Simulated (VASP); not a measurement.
The cell holds one SiC (wurtzite) (1 1 -2 0) slab, with vacuum along c, ions free to move until forces fall under 0.03 eV/Å, no reconstruction beyond this cell, dipole correction on. Ionisation potential and electron affinity count from the cell's own band edges, surface states included.

```xyz
24
Lattice="5.0758 0.0000 0.0000 0.0000 5.3539 0.0000 0.0000 0.0000 24.3273" Properties=species:S:1:pos:R:3 pbc="T T T"
Si     0.0916     4.7332    15.8099
Si     2.6295     3.2977    15.8099
Si     5.0629     2.2271    14.5306
Si     2.5250     0.4499    14.5306
Si     0.0034     4.9015    12.9302
Si     2.5413     3.1294    12.9302
Si     0.0034     2.2246    11.3971
Si     2.5413     0.4524    11.3971
Si     5.0629     4.9040     9.7966
Si     2.5250     3.1269     9.7966
Si     0.0916     2.0562     8.5174
Si     2.6295     0.6207     8.5174
C      1.8323     4.8899    15.9924
C      4.3702     3.1410    15.9924
C      1.8849     2.2140    14.5005
C      4.4228     0.4630    14.5005
C      1.9109     4.9169    12.9378
C      4.4488     3.1140    12.9378
C      1.9109     2.2399    11.3895
C      4.4488     0.4370    11.3895
C      1.8849     4.8910     9.8268
C      4.4228     3.1399     9.8268
C      1.8323     2.2129     8.3348
C      4.3702     0.4640     8.3348
```

Calculation: PBE GGA, VASP's PBE PAW potentials (set 64) (plane waves; VASP 6.6.1). Run with 450 eV cut-off, 4×4×1 Γ-centred mesh, Gaussian smearing of 0.050 eV, potentials Si C.

Slab and bulk use different k-meshes, so the surface energy is good to a few per cent at best.

**Question.** Predict its surface energy, ionisation potential, electron affinity.

**Answer.** 
```yaml
surface_energy: 2.58 J/m²
ionisation_potential: 5.57 eV
electron_affinity: 3.92 eV
```

The cell is a thin slab with vacuum, built from SiC (wurtzite, the rare 2H polytype): (110) face.
